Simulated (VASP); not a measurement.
Here is the system:

```
V
1.0
   -1.48909     1.48909     1.48909
    1.48909    -1.48909     1.48909
    1.48909     1.48909    -1.48909
V
1
Direct
  0.00000   0.00000   0.00000
```

All values below come from r2SCAN meta-GGA, VASP's PBE PAW potentials (set 64) (plane waves; VASP 6.6.1). Run with 480 eV cut-off, 20×20×20 Γ-centred mesh, first-order Methfessel-Paxton smearing of 0.10 eV, potentials V_sv.

Stress in GPa, positive for a compressed cell; the cube axes lie along x, y and z, and the ions stay on their sites.

```tsv
strain	σxx	σyy	σzz
none	1.27	1.27	1.27
εxx = +0.5 %, εyy = +0.5 %	-0.92	-0.92	-0.19
εxx = -0.5 %, εyy = -0.5 %	3.57	3.57	2.81
εxx = +1.0 %, εyy = +1.0 %	-3.01	-3.01	-1.61
εxx = -1.0 %, εyy = -1.0 %	5.97	5.97	4.42
εxx = +1.5 %, εyy = +1.5 %	-4.99	-4.99	-3.00
εxx = -1.5 %, εyy = -1.5 %	8.48	8.48	6.11
εxx = +2.0 %, εyy = +2.0 %	-6.87	-6.87	-4.37
εxx = -2.0 %, εyy = -2.0 %	11.09	11.09	7.89
```

Fit C11 and C12 to these rows, and predict the stress for εxx = +2.5 %, εyy = +2.5 %.

Least squares on Δσ_i = −C11 ε_i − C12 (ε_j + ε_k) over all components shown gives C11 = 297 GPa and C12 = 152 GPa, and so σxx, σyy, σzz = -9.96, -9.96, -6.35 GPa. The run gave -8.66, -8.66, -5.70 GPa; the difference holds the non-linear terms and numerical noise.

Left out are shears, moved atoms, failed runs and, from the fit, strains over 2.5 %.

The compound is V in the bcc structure. The run is not spin-polarised, so no magnetic state was tried.
